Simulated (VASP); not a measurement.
# TePd (P-6m2) in VASP: further runs

Runs on TePd. Level: LDA. Tasks: electric field gradients, core levels.

Program: VASP 6.6.1. These are calculated values, not measurements. Logs are shortened: lines on timing, memory, paths and dates and some standing lists are left out, and cuts for length are marked.

### 1 The crystal as given

Symmetry: P-6m2, No. 187, hexagonal system. The conventional cell has a = 4.035 Å, b = 4.035 Å, c = 3.938 Å, α = 90.00°, β = 90.00°, γ = 120.00°. Pd (site symmetry -6m2) is surrounded by 6 Te at 3.05 Å. Te (site symmetry -6m2) has 6 Pd at 3.05 Å as nearest neighbours.

Measurements of this composition are mostly on another form, of space group No. 194.

### 2 Electric field gradients, LDA

Contents of INCAR:

```
SYSTEM = TePd
PREC = Accurate
ENCUT = 520
EDIFF = 1E-8
ISMEAR = 0
SIGMA = 0.02
LREAL = .False.
LASPH = .True.
NELM = 100
ALGO = Fast
ISIF = 2
LWAVE = .False.
LCHARG = .False.
LEFG = .True.
```

Contents of KPOINTS:

```
regular mesh
0
Gamma
  8 8 7
  0 0 0
```

Contents of POSCAR:

```
TePd
1.0
    4.0347723400      0.0000000000      0.0000000000
   -2.0173861700      3.4942153400      0.0000000000
    0.0000000000      0.0000000000      3.9377379000
Pd Te
1 1
Direct
    0.0000000000      0.0000000000      0.0000000000
    0.6666666667      0.3333333333      0.5000000000
```

Potentials or basis: VASP PAW LDA potentials, release 64 (Pd, Te).

Command:

```bash
cat potpaw_LDA.64/Pd/POTCAR potpaw_LDA.64/Te/POTCAR > POTCAR
mpirun -np 1 vasp_std > vasp.out
```

OUTCAR:

```text
SYSTEM = TePd
   PREC = Accurate
   ENCUT = 520
   EDIFF = 1E-8
   ISMEAR = 0
   LREAL = .False.
   LASPH = .True.
   NELM = 100
   ISIF = 2

 ion  position               nearest neighbor table
   1  0.000  0.000  0.000-   2 3.05   2 3.05   2 3.05   2 3.05   2 3.05   2 3.05
   2  0.667  0.333  0.500-   1 3.05   1 3.05   1 3.05   1 3.05   1 3.05   1 3.05

  LATTYP: Found a hexagonal cell.
 ALAT       =     4.0347723400
 C/A-ratio  =     0.9759504547

  Lattice vectors:

 A1 = (   4.0347723400,   0.0000000000,   0.0000000000)
 A2 = (  -2.0173861700,   3.4942153400,   0.0000000000)
 A3 = (   0.0000000000,   0.0000000000,   3.9377379000)

Analysis of symmetry for initial positions (statically):
=====================================================================
 Subroutine PRICEL returns:
 Original cell was already a primitive cell.

 Routine SETGRP: Setting up the symmetry group for a
 hexagonal supercell.

 Subroutine GETGRP returns: Found 12 space group operations
 (whereof 12 operations were pure point group operations)
 out of a pool of 24 trial point group operations.

The static configuration has the point symmetry D_3h.

Analysis of symmetry for dynamics (positions and initial velocities):
=====================================================================
 Subroutine PRICEL returns:
 Original cell was already a primitive cell.

 Routine SETGRP: Setting up the symmetry group for a
 hexagonal supercell.

 Subroutine GETGRP returns: Found 12 space group operations
 (whereof 12 operations were pure point group operations)
 out of a pool of 24 trial point group operations.

The dynamic configuration has the point symmetry D_3h.

 Subroutine INISYM returns: Found 12 space group operations
 (whereof 12 operations are pure point group operations),
 and found     1 'primitive' translations

----------------------------------------------------------------------------------------

                                     Primitive cell

  volume of cell :      55.5157

  direct lattice vectors                    reciprocal lattice vectors
     4.034772340  0.000000000  0.000000000     0.247845458  0.143093642  0.000000000
    -2.017386170  3.494215340  0.000000000     0.000000000  0.286187285  0.000000000
     0.000000000  0.000000000  3.937737900     0.000000000  0.000000000  0.253952910

  length of vectors
     4.034772340  4.034772336  3.937737900     0.286187284  0.286187285  0.253952910

  position of ions in fractional coordinates (direct lattice)
     0.000000000  0.000000000  0.000000000
     0.666666667  0.333333333  0.500000000

  ion indices of the primitive-cell ions
   primitive index   ion index
                 1           1
                 2           2

----------------------------------------------------------------------------------------

 KPOINTS: regular mesh

Automatic generation of k-mesh.
 Grid dimensions read from file:
 generate k-points for:    8    8    7

 Generating k-lattice:

  Cartesian coordinates                     Fractional coordinates (reciprocal lattice)
     0.030980682  0.017886705  0.000000000     0.125000000  0.000000000  0.000000000
     0.000000000  0.035773411  0.000000000     0.000000000  0.125000000  0.000000000
     0.000000000  0.000000000  0.036278987     0.000000000  0.000000000  0.142857143

  Length of vectors
     0.035773411  0.035773411  0.036278987

  Shift w.r.t. Gamma in fractional coordinates (k-lattice)
     0.000000000  0.000000000  0.000000000

 Subroutine IBZKPT returns following result:
 ===========================================

 Found     40 irreducible k-points:

 Following reciprocal coordinates:
[... 34 lines left out ...]
 SYSTEM =  TePd
   PREC   = accura    normal or accurate (medium, high low for compatibility)
   ISTART =      0    job   : 0-new  1-cont  2-samecut
   ICHARG =      2    charge: 1-file 2-atom 10-const
   ISPIN  =      1    spin polarized calculation?
   LNONCOLLINEAR =      F non collinear calculations
   LSORBIT =      F    spin-orbit coupling
   LASPH  =      T    aspherical Exc in radial PAW
   ENCUT  =  520.0 eV  38.22 Ry    6.18 a.u.   7.50  7.50  7.32*2*pi/ulx,y,z
   NELM   =    100;   NELMIN=  2; NELMDL= -5     # of ELM steps
   EDIFF  = 0.1E-07   stopping-criterion for ELM
   LREAL  =      F    real-space projection
   EDIFFG = 0.1E-06   stopping-criterion for IOM
   NSW    =      0    number of steps for IOM
   IBRION =     -1    ionic relax: 0-MD 1-quasi-New 2-CG
   NFREE  =      0    steps in history (QN), initial steepest desc. (CG)
   ISIF   =      2    stress and relaxation
   ISYM   =      2    0-nonsym 1-usesym 2-fastsym
   POTIM  = 0.5000    time-step for ionic-motion
   TEBEG  =    0.0;   TEEND  =   0.0 temperature during run
   PSTRESS=    0.0 pullay stress
   NELECT =      16.0000    total number of electrons
   NUPDOWN=      -1.0000    fix difference up-down
   EMIN   =  10.00;   EMAX   =-10.00  energy-range for DOS
   EFERMI =   0.00;   METHOD = LEGACY
   ISMEAR =     0;   SIGMA  =   0.02  broadening in eV -4-tet -1-fermi 0-gaus
   EFERMI_NEDOS =   21; number of points for ismear=-14 and -15
   IALGO  =     68    algorithm
   IMIX   =      4    mixing-type and parameters
     AMIX     =   0.40;   BMIX     =  1.00
     AMIX_MAG =   1.60;   BMIX_MAG =  1.00
  volume/ion in A,a.u.               =      27.76       187.32
  Fermi-wavevector in a.u.,A,eV,Ry     =   1.081375  2.043502 15.910270  1.169372
  Thomas-Fermi vector in A             =   2.217390
   LORBIT       =      0    0 simple, 1 ext, 2 COOP (PROOUT), +10 PAW based schemes
   GGA     = CA    functional components
   LHFCALC =     F    Hartree Fock is set to
   AEXX    =    0.0000 exact exchange contribution
   IVDW    =     0    specifies the selected vdW correction
   LEPSILON=     F    determine dielectric tensor
   LRPA    =     F    only Hartree local field effects (RPA)
 non-spin polarized calculation
 RMM-DIIS sequential band-by-band and
 Gauss-broadening in eV      SIGMA  =   0.02
  energy-cutoff  :      520.00
  volume of cell :       55.52
 maximum number of plane-waves:      1521
 NGX is ok and might be reduce to    30
   NGX = 15   NGY = 15   NGZ = 15

 number of electron      16.0000004 magnetization

 Free energy of the ion-electron system (eV)
  ---------------------------------------------------
  ext. energy  EPLUGINS =         0.00000000
  ---------------------------------------------------
  free energy    TOTEN  =        -9.61024395 eV

  energy without entropy =       -9.60959026  energy(sigma->0) =       -9.60991710

 E-fermi :   5.3587     XC(G=0): -10.0975

 val. band max:        5.3576863416   @ k =   0.2500   0.1250   0.1429
 cond. band min:       5.3877489484   @ k =   0.3750  -0.0000   0.1429
 fundamental gap:      0.0300626068
 Fermi energy:         5.3586926457

 k-point     1 :       0.0000    0.0000    0.0000
  band No.  band energies     occupation
      1      -6.5625      2.00000
      2       2.7416      2.00000
      3       2.7416      2.00000
      4       2.8524      2.00000
      5       3.4528      2.00000
      6       3.4528      2.00000
      7       4.2591      2.00000
      8       6.1020      0.00000
      9       6.1020      0.00000
     10       6.8309      0.00000
     11      11.4827      0.00000
     12      12.0015      0.00000
[... 331 lines left out ...]
 k-point    24 :       0.3750   -0.0000    0.2857
  band No.  band energies     occupation
      1      -5.5482      2.00000
      2       1.1916      2.00000
      3       1.9570      2.00000
      4       2.5064      2.00000
      5       3.3915      2.00000
      6       3.6829      2.00000
      7       3.8763      2.00000
      8       4.6694      2.00000
      9       5.7489      0.00000
     10       8.3935      0.00000
     11      10.1685      0.00000
     12      12.7320      0.00000

 [... further k-points ...]

------------------------ aborting loop because EDIFF is reached ----------------------------------------

  FORCE on cell =-STRESS in cart. coord.  units (eV):
  Direction    XX          YY          ZZ          XY          YZ          ZX
  --------------------------------------------------------------------------------------
  -------------------------------------------------------------------------------------
  Total       -4.9235150     -4.9235150     -6.9463990      0.0000000      0.0000000      0.0000000
  in kB     -142.0922342   -142.0922338   -200.4724990      0.0000000      0.0000000      0.0000000
  external PRESSURE =    -161.5523223 kB  Pullay stress =       0.0000000 kB

 VOLUME and BASIS-vectors are now :
 -----------------------------------------------------------------------------
  energy-cutoff  :      520.00
  volume of cell :       55.52
      direct lattice vectors                 reciprocal lattice vectors
     4.034772340  0.000000000  0.000000000     0.247845458  0.143093642  0.000000000
    -2.017386170  3.494215340  0.000000000     0.000000000  0.286187285  0.000000000
     0.000000000  0.000000000  3.937737900     0.000000000  0.000000000  0.253952910

 POSITION                                       TOTAL-FORCE (eV/Angst)
 -----------------------------------------------------------------------------------
      0.00000      0.00000      0.00000         0.000000      0.000000      0.000000
      2.01739      1.16474      1.96887        -0.000000     -0.000000      0.000000
 -----------------------------------------------------------------------------------
    total drift:                               -0.000000      0.000000      0.000000

  FREE ENERGIE OF THE ION-ELECTRON SYSTEM (eV)
  ---------------------------------------------------
  free  energy   TOTEN  =        -9.6102439504 eV

  energy  without entropy=       -9.6095902581  energy(sigma->0) =       -9.60991710

 Electric field gradients (V/A^2)
---------------------------------------------------------------------
 ion       V_xx      V_yy      V_zz      V_xy      V_xz      V_yz
---------------------------------------------------------------------
   1      -7.806    -7.808    15.614    -0.001    -0.000    -0.000
   2       8.576     8.576   -17.152    -0.000     0.000    -0.000
---------------------------------------------------------------------

 Electric field gradients after diagonalization (V/A^2)
 (convention: |V_zz| > |V_xx| > |V_yy|)
----------------------------------------------------------------------
 ion       V_xx      V_yy      V_zz     asymmetry (V_yy - V_xx)/ V_zz
----------------------------------------------------------------------
   1      -7.808    -7.805    15.614       0.000
   2       8.576     8.576   -17.152       0.000
----------------------------------------------------------------------

           NMR quadrupolar parameters

 Cq : quadrupolar parameter    Cq=e*Q*V_zz/h
 eta: asymmetry parameters     (V_yy - V_xx)/ V_zz
 Q  : nuclear electric quadrupole moment in mb (millibarn)
----------------------------------------------------------------------
 ion       Cq(MHz)       eta       Q (mb)
----------------------------------------------------------------------
   1       0.038       0.000       1.000
   2      -0.041       0.000       1.000
----------------------------------------------------------------------
```

It took 21 s on 1 thread of Intel Xeon Platinum 8488C (Sapphire Rapids), shared host; peak memory 0.16 GiB.

What came out:

| Item | Value |
| --- | --- |
| Free energy | -9.6102 eV |
| Pressure | -16.2 GPa |
| Band gap on the k mesh | none (metal or under the smearing width) |

Stress tensor (GPa, compression positive):
```
-14.21   0.00   0.00
  0.00 -14.21   0.00
  0.00   0.00 -20.05
```

Electric field gradients, principal values (V/Å²):
```
atom     Vxx     Vyy      Vzz
1 Pd  -7.805  -7.808   15.614
2 Te   8.576   8.576  -17.152
```

Caveat: so large a pressure means that the cell lies far from this level's equilibrium, or that cutoff or potentials fall short.

### 3 Core levels, LDA

Contents of INCAR:

```
ALGO = Fast ; EDIFF = 1E-7
ENCUT = 520 ; GGA = CA
ICORELEVEL = 1 ; ISIF = 2
ISMEAR = 0 ; LASPH = True
LCHARG = False ; LREAL = False
LWAVE = False ; NELM = 60
PREC = Accurate ; SIGMA = 0.02
```

Contents of KPOINTS:

```
k-points
0
Gamma
  8 8 7
```

POSCAR is that of step 2.

Potentials or basis: VASP PAW LDA potentials, release 64 (Pd, Te).

Command:

```bash
cat potpaw_LDA.64/Pd/POTCAR potpaw_LDA.64/Te/POTCAR > POTCAR
mpirun -np 1 vasp_std > vasp.out
```

OUTCAR:

```text
EDIFF = 1E-7
   ENCUT = 520
   GGA = CA
   ISIF = 2
   ISMEAR = 0
   LASPH = True
   LREAL = False
   NELM = 60
   PREC = Accurate

 ion  position               nearest neighbor table
   1  0.000  0.000  0.000-   2 3.05   2 3.05   2 3.05   2 3.05   2 3.05   2 3.05
   2  0.667  0.333  0.500-   1 3.05   1 3.05   1 3.05   1 3.05   1 3.05   1 3.05

  LATTYP: Found a hexagonal cell.
 ALAT       =     4.0347723400
 C/A-ratio  =     0.9759504547

  Lattice vectors:

 A1 = (   4.0347723400,   0.0000000000,   0.0000000000)
 A2 = (  -2.0173861700,   3.4942153400,   0.0000000000)
 A3 = (   0.0000000000,   0.0000000000,   3.9377379000)

Analysis of symmetry for initial positions (statically):
=====================================================================
 Subroutine PRICEL returns:
 Original cell was already a primitive cell.

 Routine SETGRP: Setting up the symmetry group for a
 hexagonal supercell.

 Subroutine GETGRP returns: Found 12 space group operations
 (whereof 12 operations were pure point group operations)
 out of a pool of 24 trial point group operations.

[... 170 lines left out ...]

 E-fermi :   5.3585     XC(G=0): -10.0975

 val. band max:        5.3574610974   @ k =   0.2500   0.1250   0.1429
 cond. band min:       5.3875355120   @ k =   0.3750  -0.0000   0.1429
 fundamental gap:      0.0300744146
 Fermi energy:         5.3584680546

 k-point     1 :       0.0000    0.0000    0.0000
  band No.  band energies     occupation
      1      -6.5628      2.00000
      2       2.7415      2.00000
      3       2.7415      2.00000
      4       2.8519      2.00000
      5       3.4524      2.00000
      6       3.4524      2.00000
      7       4.2591      2.00000
      8       6.1018      0.00000
      9       6.1018      0.00000
     10       6.8307      0.00000
     11      11.4826      0.00000
     12      12.0013      0.00000
[... 271 lines left out ...]
 k-point    20 :       0.3750    0.2500    0.1429
  band No.  band energies     occupation

------------------------ aborting loop because EDIFF is reached ----------------------------------------

  FORCE on cell =-STRESS in cart. coord.  units (eV):
  Direction    XX          YY          ZZ          XY          YZ          ZX
  --------------------------------------------------------------------------------------
  -------------------------------------------------------------------------------------
  Total       -4.9123753     -4.9123752     -6.9392728      0.0000000      0.0000000      0.0000000
  in kB     -141.7707417   -141.7707413   -200.2668375      0.0000000      0.0000000      0.0000000
  external PRESSURE =    -161.2694401 kB  Pullay stress =       0.0000000 kB

 VOLUME and BASIS-vectors are now :
 -----------------------------------------------------------------------------
  energy-cutoff  :      520.00
  volume of cell :       55.52
      direct lattice vectors                 reciprocal lattice vectors
     4.034772340  0.000000000  0.000000000     0.247845458  0.143093642  0.000000000
    -2.017386170  3.494215340  0.000000000     0.000000000  0.286187285  0.000000000
     0.000000000  0.000000000  3.937737900     0.000000000  0.000000000  0.253952910

 POSITION                                       TOTAL-FORCE (eV/Angst)
 -----------------------------------------------------------------------------------
      0.00000      0.00000      0.00000         0.000000     -0.000000      0.000000
      2.01739      1.16474      1.96887        -0.000000      0.000000      0.000000
 -----------------------------------------------------------------------------------
    total drift:                               -0.000000      0.000000      0.000000

  FREE ENERGIE OF THE ION-ELECTRON SYSTEM (eV)
  ---------------------------------------------------
  free  energy   TOTEN  =        -9.6102442229 eV

  energy  without entropy=       -9.6095905892  energy(sigma->0) =       -9.60991741
```

stdout:

```text
POSCAR found type information on POSCAR PdTe
 POSCAR found :  2 types and       2 ions
 scaLAPACK will be used
 LDA part: xc-table for (Slater(with rela. corr.)+CA(PZ))
 , standard interpolation
 POSCAR, INCAR and KPOINTS ok, starting setup
 FFT: planning ... GRIDC
 FFT: planning ... GRID_SOFT
 FFT: planning ... GRID
 WAVECAR not read
 entering main loop
```

It took 16 s on 1 thread of Intel Xeon Platinum 8488C (Sapphire Rapids), shared host; peak memory 0.16 GiB.

Results:

```
Free energy            : -9.6102 eV
Pressure               : -16.1 GPa
Band gap on the k mesh : none (metal or under the smearing width)
```

Stress tensor (GPa, compression positive):
```
-14.18   0.00   0.00
  0.00 -14.18   0.00
  0.00   0.00 -20.03
```

Core levels (eV, on the scale of the bands):
| atom | levels |
| --- | --- |
| 1 Pd | 1s -24020.1, 2s -3505.8, 2p -3147.7, 3s -626.1, 3p -507.9, 3d -318.9, 4s -77.9, 4p -43.9 |
| 2 Te | 1s -31426.8, 2s -4817.3, 2p -4330.4, 3s -950.7, 3p -791.8, 3d -550.0, 4s -153.5, 4p -104.0, 4d -31.8 |

Caveat: so large a pressure means that the cell lies far from this level's equilibrium, or that cutoff or potentials fall short.
